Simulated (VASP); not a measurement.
# NaSr2ReO6 (Fm-3m) in VASP: further runs

The runs below take NaSr2ReO6 through single point, with r2SCAN.

Everything below comes from runs of VASP 6.6.1. Logs are shortened: lines on timing, memory, paths and dates and some standing lists are left out, and cuts for length are marked.

### Step 1. The cell of the first run

Symmetry: Fm-3m, No. 225, cubic system. Conventional cell: a = 8.070 Å, b = 8.070 Å, c = 8.070 Å, α = 90.00°, β = 90.00°, γ = 90.00°. Na (site symmetry m-3m) has 6 O at 2.23 Å within 2.9 Å. Within 3.8 Å of Sr (site symmetry -43m) lie 12 O at 2.86 Å and 4 Na at 3.49 Å and 4 Re at 3.49 Å. Re (site symmetry m-3m) has 6 O at 1.81 Å within 2.4 Å. O (site symmetry 4mm) has 1 Re at 1.81 Å and 1 Na at 2.23 Å within 2.4 Å.

### Step 2. Single point, r2SCAN

POSCAR reads:

```
NaSr2ReO6
1.0
    0.0000000000      4.0351230000      4.0351230000
    4.0351230000      0.0000000000      4.0351230000
    4.0351230000      4.0351230000      0.0000000000
Na Sr Re O
1 2 1 6
Direct
    0.5000000000      0.5000000000      0.5000000000
    0.2500000000      0.2500000000      0.2500000000
    0.7500000000      0.7500000000      0.7500000000
    0.0000000000      0.0000000000      0.0000000000
    0.7760000000      0.2240000000      0.2240000000
    0.2240000000      0.7760000000      0.2240000000
    0.2240000000      0.7760000000      0.7760000000
    0.7760000000      0.2240000000      0.7760000000
    0.2240000000      0.2240000000      0.7760000000
    0.7760000000      0.7760000000      0.2240000000
```

INCAR.step1 reads:

```
SYSTEM = NaSr2ReO6
PREC = Accurate ; ENCUT = 660
ISMEAR = -1 ; SIGMA = 0.1
LREAL = .FALSE. ; LASPH = .TRUE.
NELM = 120 ; NBANDS = 51
GGA = PE ; ALGO = Normal
EDIFF = 1E-5 ; LWAVE = .TRUE.
LCHARG = .FALSE. ; GGA_COMPAT = .FALSE.
```

INCAR.step2 reads:

```
SYSTEM = NaSr2ReO6
PREC = Accurate ; ENCUT = 660
EDIFF = 1E-6 ; ISMEAR = -1
SIGMA = 0.1 ; LREAL = .FALSE.
LASPH = .TRUE. ; NELM = 120
ALGO = Normal ; ISIF = 2
LWAVE = .FALSE. ; LCHARG = .FALSE.
METAGGA = R2SCAN ; LMIXTAU = .TRUE.
NBANDS = 51 ; ISTART = 1
GGA_COMPAT = .FALSE.
```

KPOINTS reads:

```
Automatic mesh
0
G
  6 6 6
  0 0 0
```

Potentials or basis: VASP PAW PBE potentials, release 64 (Na_sv, Sr_sv, Re_sv_GW, O).

Started as:

```console
cat potpaw_PBE.64/Na_sv/POTCAR potpaw_PBE.64/Sr_sv/POTCAR potpaw_PBE.64/Re_sv_GW/POTCAR potpaw_PBE.64/O/POTCAR > POTCAR
cp INCAR.step1 INCAR
mpirun -np 1 vasp_std > vasp.out
cp INCAR.step2 INCAR
mpirun -np 1 vasp_std > vasp.out
```

OUTCAR:

```text
SYSTEM = NaSr2ReO6
   PREC = Accurate
   ENCUT = 660
   EDIFF = 1E-6
   ISMEAR = -1
   LREAL = .FALSE.
   LASPH = .TRUE.
   NELM = 120
   ISIF = 2
   METAGGA = R2SCAN
   ISTART = 1

 ion  position               nearest neighbor table
   1  0.500  0.500  0.500-   2 3.49   3 3.49   2 3.49   2 3.49   2 3.49   3 3.49   3 3.49   3 3.49

   2  0.250  0.250  0.250-   5 2.86   8 2.86  10 2.86   6 2.86   7 2.86  10 2.86   7 2.86   8 2.86
                             9 2.86   5 2.86   6 2.86   9 2.86   4 3.49   1 3.49   4 3.49   4 3.49
   3  0.750  0.750  0.750-   7 2.86   8 2.86  10 2.86   5 2.86   6 2.86  10 2.86   5 2.86   8 2.86
                             9 2.86   6 2.86   7 2.86   9 2.86   1 3.49   4 3.49   1 3.49   1 3.49
   4  0.000  0.000  0.000-   5 1.81   6 1.81   7 1.81   8 1.81   9 1.81  10 1.81   2 3.49   3 3.49
                             3 3.49   3 3.49   3 3.49   2 3.49   2 3.49   2 3.49
   5  0.776  0.224  0.224-   4 1.81   3 2.86   2 2.86   3 2.86   2 2.86
   6  0.224  0.776  0.224-   4 1.81   3 2.86   2 2.86   3 2.86   2 2.86
   7  0.224  0.776  0.776-   4 1.81   3 2.86   3 2.86   2 2.86   2 2.86
   8  0.776  0.224  0.776-   4 1.81   3 2.86   3 2.86   2 2.86   2 2.86
   9  0.224  0.224  0.776-   4 1.81   3 2.86   2 2.86   3 2.86   2 2.86
  10  0.776  0.776  0.224-   4 1.81   3 2.86   3 2.86   2 2.86   2 2.86

  LATTYP: Found a face centered cubic cell.
 ALAT       =     8.0702460000

  Lattice vectors:

 A1 = (   0.0000000000,   4.0351230000,   4.0351230000)
 A2 = (   4.0351230000,   0.0000000000,   4.0351230000)
 A3 = (   4.0351230000,   4.0351230000,   0.0000000000)

Analysis of symmetry for initial positions (statically):
=====================================================================
 Subroutine PRICEL returns:
 Original cell was already a primitive cell.

 Routine SETGRP: Setting up the symmetry group for a
 face centered cubic supercell.

 Subroutine GETGRP returns: Found 48 space group operations
 (whereof 48 operations were pure point group operations)
 out of a pool of 48 trial point group operations.

The static configuration has the point symmetry O_h .

Analysis of symmetry for dynamics (positions and initial velocities):
=====================================================================
 Subroutine PRICEL returns:
 Original cell was already a primitive cell.

 Routine SETGRP: Setting up the symmetry group for a
 face centered cubic supercell.

 Subroutine GETGRP returns: Found 48 space group operations
 (whereof 48 operations were pure point group operations)
 out of a pool of 48 trial point group operations.

The dynamic configuration has the point symmetry O_h .

 Subroutine INISYM returns: Found 48 space group operations
 (whereof 48 operations are pure point group operations),
 and found     1 'primitive' translations

----------------------------------------------------------------------------------------

                                     Primitive cell

  volume of cell :     131.4015

  direct lattice vectors                    reciprocal lattice vectors
     0.000000000  4.035123000  4.035123000    -0.123911960  0.123911960  0.123911960
     4.035123000  0.000000000  4.035123000     0.123911960 -0.123911960  0.123911960
     4.035123000  4.035123000  0.000000000     0.123911960  0.123911960 -0.123911960

  length of vectors
     5.706525672  5.706525672  5.706525672     0.214621810  0.214621810  0.214621810

  position of ions in fractional coordinates (direct lattice)
     0.500000000  0.500000000  0.500000000
     0.250000000  0.250000000  0.250000000
     0.750000000  0.750000000  0.750000000
     0.000000000  0.000000000  0.000000000
     0.776000000  0.224000000  0.224000000
     0.224000000  0.776000000  0.224000000
     0.224000000  0.776000000  0.776000000
     0.776000000  0.224000000  0.776000000
     0.224000000  0.224000000  0.776000000
     0.776000000  0.776000000  0.224000000

  ion indices of the primitive-cell ions
   primitive index   ion index
                 1           1
                 2           2
                 3           3
                 4           4
                 5           5
                 6           6
                 7           7
                 8           8
                 9           9
                10          10

----------------------------------------------------------------------------------------

 KPOINTS: Automatic mesh

Automatic generation of k-mesh.
 Grid dimensions read from file:
 generate k-points for:    6    6    6

 Generating k-lattice:

  Cartesian coordinates                     Fractional coordinates (reciprocal lattice)
    -0.020651993  0.020651993  0.020651993     0.166666667  0.000000000  0.000000000
     0.020651993 -0.020651993  0.020651993     0.000000000  0.166666667  0.000000000
     0.020651993  0.020651993 -0.020651993     0.000000000  0.000000000  0.166666667

  Length of vectors
     0.035770302  0.035770302  0.035770302

  Shift w.r.t. Gamma in fractional coordinates (k-lattice)
     0.000000000  0.000000000  0.000000000

 Subroutine IBZKPT returns following result:
 ===========================================

 Found     16 irreducible k-points:

 Following reciprocal coordinates:
            Coordinates               Weight
  0.000000  0.000000  0.000000      1.000000
  0.166667  0.000000  0.000000      8.000000
  0.333333  0.000000  0.000000      8.000000
  0.500000  0.000000  0.000000      4.000000
  0.166667  0.166667  0.000000      6.000000
  0.333333  0.166667  0.000000     24.000000
[... 8 lines left out ...]
 -0.333333  0.333333  0.166667     24.000000
 -0.333333  0.500000  0.166667     12.000000
   k-points           NKPTS =     16   k-points in BZ     NKDIM =     16   number of bands    NBANDS=     51
   number of dos      NEDOS =    301   number of ions     NIONS =     10
   total plane-waves  NPLWV = 110592
   dimension x,y,z NGX =    48 NGY =   48 NGZ =   48
   dimension x,y,z NGXF=    96 NGYF=   96 NGZF=   96
   ions per type =               1   2   1   6
   NGX,Y,Z   is equivalent  to a cutoff of  13.98, 13.98, 13.98 a.u.
   NGXF,Y,Z  is equivalent  to a cutoff of  27.97, 27.97, 27.97 a.u.
 SYSTEM =  NaSr2ReO6
   PREC   = accura    normal or accurate (medium, high low for compatibility)
   ISTART =      1    job   : 0-new  1-cont  2-samecut
   ICHARG =      0    charge: 1-file 2-atom 10-const
   ISPIN  =      1    spin polarized calculation?
   LNONCOLLINEAR =      F non collinear calculations
   LSORBIT =      F    spin-orbit coupling
   LASPH  =      T    aspherical Exc in radial PAW
   ENCUT  =  660.0 eV  48.51 Ry    6.96 a.u.  11.95 11.95 11.95*2*pi/ulx,y,z
   NELM   =    120;   NELMIN=  2; NELMDL=  0     # of ELM steps
   EDIFF  = 0.1E-05   stopping-criterion for ELM
   LREAL  =      F    real-space projection
   EDIFFG = 0.1E-04   stopping-criterion for IOM
   NSW    =      0    number of steps for IOM
   IBRION =     -1    ionic relax: 0-MD 1-quasi-New 2-CG
   NFREE  =      0    steps in history (QN), initial steepest desc. (CG)
   ISIF   =      2    stress and relaxation
   ISYM   =      2    0-nonsym 1-usesym 2-fastsym
   POTIM  = 0.5000    time-step for ionic-motion
   TEBEG  =    0.0;   TEEND  =   0.0 temperature during run
   PSTRESS=    0.0 pullay stress
   NELECT =      80.0000    total number of electrons
   NUPDOWN=      -1.0000    fix difference up-down
   EMIN   =  10.00;   EMAX   =-10.00  energy-range for DOS
   EFERMI =   0.00;   METHOD = LEGACY
   ISMEAR =    -1;   SIGMA  =   0.10  broadening in eV -4-tet -1-fermi 0-gaus
   EFERMI_NEDOS =   21; number of points for ismear=-14 and -15
   IALGO  =     38    algorithm
   IMIX   =      4    mixing-type and parameters
     AMIX     =   0.40;   BMIX     =  1.00
     AMIX_MAG =   1.60;   BMIX_MAG =  1.00
  volume/ion in A,a.u.               =      13.14        88.67
  Fermi-wavevector in a.u.,A,eV,Ry     =   1.387516  2.622025 26.193951  1.925201
  Thomas-Fermi vector in A             =   2.511730
   LORBIT       =      0    0 simple, 1 ext, 2 COOP (PROOUT), +10 PAW based schemes
   METAGGA = R2SCAN    functional components
   LHFCALC =     F    Hartree Fock is set to
   AEXX    =    0.0000 exact exchange contribution
   IVDW    =     0    specifies the selected vdW correction
   LEPSILON=     F    determine dielectric tensor
   LRPA    =     F    only Hartree local field effects (RPA)
 non-spin polarized calculation
  energy-cutoff  :      660.00
  volume of cell :      131.40
 maximum number of plane-waves:      5084
   NGX = 23   NGY = 23   NGZ = 23

 number of electron      80.0000005 magnetization

 Free energy of the ion-electron system (eV)
  ---------------------------------------------------
  ext. energy  EPLUGINS =         0.00000000
  ---------------------------------------------------
  free energy    TOTEN  =      -148.15364158 eV

  energy without entropy =     -148.15363982  energy(sigma->0) =     -148.15364070

 E-fermi :   4.0232     XC(G=0): -11.1295

 val. band max:        2.6492126945   @ k =   0.0000   0.0000   0.0000
 cond. band min:       5.2401856292   @ k =   0.5000   0.5000   0.0000
 fundamental gap:      2.5909729347
 Fermi energy:         4.0232370607

 k-point     1 :       0.0000    0.0000    0.0000
  band No.  band energies     occupation
      1     -80.7905      2.00000
      2     -47.7542      2.00000
      3     -41.9362      2.00000
      4     -41.9362      2.00000
      5     -41.9362      2.00000
      6     -31.9266      2.00000
[... 43 lines left out ...]
     50      10.9330      0.00000
     51      10.9330      0.00000

 k-point     2 :       0.1667    0.0000    0.0000
  band No.  band energies     occupation
      1     -80.7905      2.00000
      2     -47.7542      2.00000
      3     -41.9362      2.00000
      4     -41.9362      2.00000
      5     -41.9362      2.00000
      6     -31.9239      2.00000
[... 748 lines left out ...]
 k-point    16 :      -0.3333    0.5000    0.1667
  band No.  band energies     occupation
      1     -80.7905      2.00000
      2     -47.7542      2.00000
      3     -41.9363      2.00000
      4     -41.9362      2.00000
      5     -41.9362      2.00000
      6     -31.9101      2.00000
[... 43 lines left out ...]
     50      11.5229      0.00000
     51      11.6633      0.00000

------------------------ aborting loop because EDIFF is reached ----------------------------------------

  FORCE on cell =-STRESS in cart. coord.  units (eV):
  Direction    XX          YY          ZZ          XY          YZ          ZX
  --------------------------------------------------------------------------------------
  -------------------------------------------------------------------------------------
  Total        8.0299444      8.0299444      8.0299444      0.0000000     -0.0000000      0.0000000
  in kB       97.9090397     97.9090397     97.9090397      0.0000000     -0.0000000      0.0000000
  external PRESSURE =      97.9090397 kB  Pullay stress =       0.0000000 kB

 VOLUME and BASIS-vectors are now :
 -----------------------------------------------------------------------------
  energy-cutoff  :      660.00
  volume of cell :      131.40
      direct lattice vectors                 reciprocal lattice vectors
     0.000000000  4.035123000  4.035123000    -0.123911960  0.123911960  0.123911960
     4.035123000  0.000000000  4.035123000     0.123911960 -0.123911960  0.123911960
     4.035123000  4.035123000  0.000000000     0.123911960  0.123911960 -0.123911960

 POSITION                                       TOTAL-FORCE (eV/Angst)
 -----------------------------------------------------------------------------------
      4.03512      4.03512      4.03512        -0.000000     -0.000000     -0.000000
      2.01756      2.01756      2.01756         0.000000      0.000000     -0.000000
      6.05268      6.05268      6.05268         0.000000      0.000000     -0.000000
      0.00000      0.00000      0.00000        -0.000000     -0.000000     -0.000000
      1.80774      4.03512      4.03512         3.044531     -0.000000     -0.000000
      4.03512      1.80774      4.03512        -0.000000      3.044531     -0.000000
      6.26251      4.03512      4.03512        -3.044531     -0.000000     -0.000000
      4.03512      6.26251      4.03512        -0.000000     -3.044531     -0.000000
      4.03512      4.03512      1.80774        -0.000000     -0.000000      3.044531
      4.03512      4.03512      6.26251        -0.000000     -0.000000     -3.044531
 -----------------------------------------------------------------------------------
    total drift:                                0.000000      0.000000      0.000000

  FREE ENERGIE OF THE ION-ELECTRON SYSTEM (eV)
  ---------------------------------------------------
  free  energy   TOTEN  =      -148.1536415788 eV

  energy  without entropy=     -148.1536398242  energy(sigma->0) =     -148.15364070
```

Run time: 6.9 min. Hardware: 1 thread of Intel Xeon 6975P-C (Granite Rapids), shared host; peak memory 0.46 GiB.

Results:

```
Free energy            : -148.1536 eV
Largest force          : 3.045 eV/Å
Band gap on the k mesh : 2.59 eV (least direct gap 2.67 eV)
```

Forces in eV/Å, atoms in the order of the input:
```
Na   0.000  0.000  0.000
Sr   0.000  0.000  0.000
Sr   0.000  0.000  0.000
Re   0.000  0.000  0.000
O    3.045  0.000  0.000
O    0.000  3.045  0.000
O   -3.045  0.000  0.000
O    0.000 -3.045  0.000
O    0.000  0.000  3.045
O    0.000  0.000 -3.045
```

Levels at points of the mesh, in eV from the valence-band top:
```tsv
k point	band 36	band 37	band 38	band 39	band 40	band 41	band 42	band 43	band 44	band 45
(0.00, 0.00, 0.00)	-0.60	-0.60	0.00	0.00	0.00	3.05	3.05	3.05	5.68	5.68
(0.50, 0.00, 0.00)	-0.72	-0.72	-0.51	-0.51	-0.27	3.14	3.36	3.36	7.53	7.53
(0.50, 0.50, 0.00)	-0.87	-0.87	-0.79	-0.79	-0.07	2.59	3.86	3.86	7.17	7.27
```

Caveat: the cutoff is under 1.25 times the usual one of these potentials, so pressure, stress and relaxed cells hold a basis-set (Pulay) error; the PAW data sets were made with another functional, which shifts forces and pressure a little; spin-orbit coupling is left out, which moves the levels of the heavy elements. A k mesh can miss the band edges.

### Step 3. Single point, r2SCAN

POSCAR is that of step 2.

INCAR.step1: that of step 2 with these lines changed.

```diff
@@ -1,3 +1,3 @@
 SYSTEM = NaSr2ReO6
-PREC = Accurate ; ENCUT = 660
+PREC = Accurate ; ENCUT = 970
 ISMEAR = -1 ; SIGMA = 0.1
```

INCAR.step2: that of step 2 with these lines changed.

```diff
@@ -1,3 +1,3 @@
 SYSTEM = NaSr2ReO6
-PREC = Accurate ; ENCUT = 660
+PREC = Accurate ; ENCUT = 970
 EDIFF = 1E-6 ; ISMEAR = -1
```

KPOINTS is that of step 2.

Potentials or basis: VASP PAW PBE potentials, release 64 (Na_sv, Sr_sv, Re_sv_GW, O).

Started as:

```console
cat potpaw_PBE.64/Na_sv/POTCAR potpaw_PBE.64/Sr_sv/POTCAR potpaw_PBE.64/Re_sv_GW/POTCAR potpaw_PBE.64/O/POTCAR > POTCAR
cp INCAR.step1 INCAR
mpirun -np 1 vasp_std > vasp.out
cp INCAR.step2 INCAR
mpirun -np 1 vasp_std > vasp.out
```

Wall time 11 min (1 thread of Intel Xeon 6975P-C (Granite Rapids), shared host); peak memory 0.74 GiB.

It converged, with:

```yaml
Free_energy: -148.1676 eV
Pressure: 10.7 GPa
Largest_force: 3.037 eV/Å
Band_gap_on_the_k_mesh: 2.59 eV (least direct gap 2.67 eV)
```

Forces in eV/Å, atoms in the order of the input:
```
Na   0.000  0.000  0.000
Sr   0.000  0.000  0.000
Sr   0.000  0.000  0.000
Re   0.000  0.000  0.000
O    3.037  0.000  0.000
O    0.000  3.037  0.000
O   -3.037  0.000  0.000
O    0.000 -3.037  0.000
O    0.000  0.000  3.037
O    0.000  0.000 -3.037
```

Levels at points of the mesh, in eV from the valence-band top:
| k point | band 37 | band 38 | band 39 | band 40 | band 41 | band 42 | band 43 | band 44 |
| --- | --- | --- | --- | --- | --- | --- | --- | --- |
| (0.00, 0.00, 0.00) | -0.60 | 0.00 | 0.00 | 0.00 | 3.05 | 3.05 | 3.05 | 5.68 |
| (0.50, 0.00, 0.00) | -0.72 | -0.51 | -0.51 | -0.27 | 3.14 | 3.36 | 3.36 | 7.53 |
| (0.50, 0.50, 0.00) | -0.87 | -0.79 | -0.79 | -0.07 | 2.59 | 3.86 | 3.86 | 7.18 |

Caveat: the cell stands under pressure; the PAW data sets were made with another functional, which shifts forces and pressure a little; spin-orbit coupling is left out, which moves the levels of the heavy elements. A k mesh can miss the band edges.
